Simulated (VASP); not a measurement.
Level of theory: PBEsol GGA, VASP's PBE PAW potentials (set 64) (plane waves; VASP).

VASP input:

**KPOINTS**
```
K-points
0
Gamma
 5 7 7
```

### INCAR
```
ALGO = Normal
EDIFF = 1E-6
EDIFFG = -0.01
ENCUT = 500
GGA = PS
IBRION = 2
ISIF = 3
ISMEAR = 1
LASPH = .TRUE.
LATTICE_CONSTRAINTS = .FALSE. .FALSE. .TRUE.
LCHARG = .FALSE.
LMAXMIX = 6
LREAL = .FALSE.
LWAVE = .FALSE.
NELM = 100
NSW = 30
PREC = Accurate
SIGMA = 0.1
SYSTEM = HgTe
```

POSCAR:
```
HgTe
1.0
  6.5670554365   0.0000000000   0.0000000000
  0.0000000000   4.6563917421   0.0000000000
  0.0000000000   0.0000000000   4.5698502391
Hg Te
2 2
Cartesian
  6.5530771398   0.0000000000   0.0000000000
  3.2695494216   2.3281958711   2.2849251195
  1.6557421558   0.0000000000   2.2849251195
  4.9392698740   2.3281958711   0.0000000000
```

POTCAR, in this order: Hg Te (PBE.64 set). Program: vasp_std.

The resulting files:

**OSZICAR**
```
       N       E                     dE             d eps       ncg     rms          rms(c)
DAV:   1     0.232684297432E+03    0.23268E+03   -0.15514E+04  2112   0.137E+03
DAV:   2     0.345424496714E+01   -0.22923E+03   -0.22328E+03  2340   0.313E+02
DAV:   3    -0.903685967286E+01   -0.12491E+02   -0.12436E+02  2502   0.722E+01
DAV:   4    -0.920466032443E+01   -0.16780E+00   -0.16769E+00  2694   0.783E+00
DAV:   5    -0.920620674174E+01   -0.15464E-02   -0.15464E-02  2544   0.792E-01    0.104E+01
DAV:   6    -0.876312122809E+01    0.44309E+00   -0.12325E+00  2262   0.129E+01    0.808E+00
DAV:   7    -0.875273324762E+01    0.10388E-01   -0.39146E-01  2208   0.371E+00    0.291E+00
DAV:   8    -0.874657116025E+01    0.61621E-02   -0.47898E-02  2304   0.233E+00    0.862E-01
DAV:   9    -0.874648846748E+01    0.82693E-04   -0.43979E-03  2364   0.711E-01    0.273E-01
DAV:  10    -0.874639335725E+01    0.95110E-04   -0.50155E-04  2392   0.224E-01    0.524E-02
DAV:  11    -0.874640570213E+01   -0.12345E-04   -0.23851E-04  2276   0.132E-01    0.522E-02
DAV:  12    -0.874640080874E+01    0.48934E-05   -0.20429E-05  2322   0.435E-02    0.404E-02
DAV:  13    -0.874639827074E+01    0.25380E-05   -0.20180E-05  2304   0.334E-02    0.230E-02
DAV:  14    -0.874639866488E+01   -0.39414E-06   -0.24305E-06  1824   0.112E-02
   1 F= -.87463987E+01 E0= -.87463531E+01  d E =-.874640E+01
```

**OUTCAR**
```
------------------------ aborting loop because EDIFF is reached ----------------------------------------
  FORCE on cell =-STRESS in cart. coord.  units (eV):
  Direction    XX          YY          ZZ          XY          YZ          ZX
  --------------------------------------------------------------------------------------
  Total       -0.4562165     -0.6564277     -0.0177167      0.0000000      0.0000000      0.0000000
  in kB       -5.2306953     -7.5261929     -0.2031290      0.0000000      0.0000000      0.0000000
  external PRESSURE =      -4.3200057 kB  Pullay stress =       0.0000000 kB
  volume of cell :      139.74
      direct lattice vectors                 reciprocal lattice vectors
     6.567055436  0.000000000  0.000000000     0.152275249  0.000000000  0.000000000
     0.000000000  4.656391742  0.000000000     0.000000000  0.214758563  0.000000000
     0.000000000  0.000000000  4.569850239     0.000000000  0.000000000  0.218825552
 POSITION                                       TOTAL-FORCE (eV/Angst)
 -----------------------------------------------------------------------------------
      6.55308      0.00000      0.00000         0.005572      0.000000     -0.000000
      3.26955      2.32820      2.28493         0.005572     -0.000000     -0.000000
      1.65574      0.00000      2.28493        -0.005572      0.000000      0.000000
      4.93927      2.32820      0.00000        -0.005572      0.000000      0.000000
 -----------------------------------------------------------------------------------
    total drift:                                0.000466      0.000000     -0.000001
  FREE ENERGIE OF THE ION-ELECTRON SYSTEM (eV)
  ---------------------------------------------------
  free  energy   TOTEN  =        -8.7463986649 eV

  energy  without entropy=       -8.7462619554  energy(sigma->0) =       -8.74635310

 reached required accuracy - stopping structural energy minimisation
```
(Selected blocks of OUTCAR.)

The compound is HgTe in the zinc blende structure. This cell models a (110) film as a strained bulk crystal, without vacuum. It is held at an in-plane strain of +1 % and +1 %, counted from a relaxed cell that is itself slightly off cubic (an artefact of the coarse k-mesh), so the strains from ideal cubic HgTe differ somewhat from these.
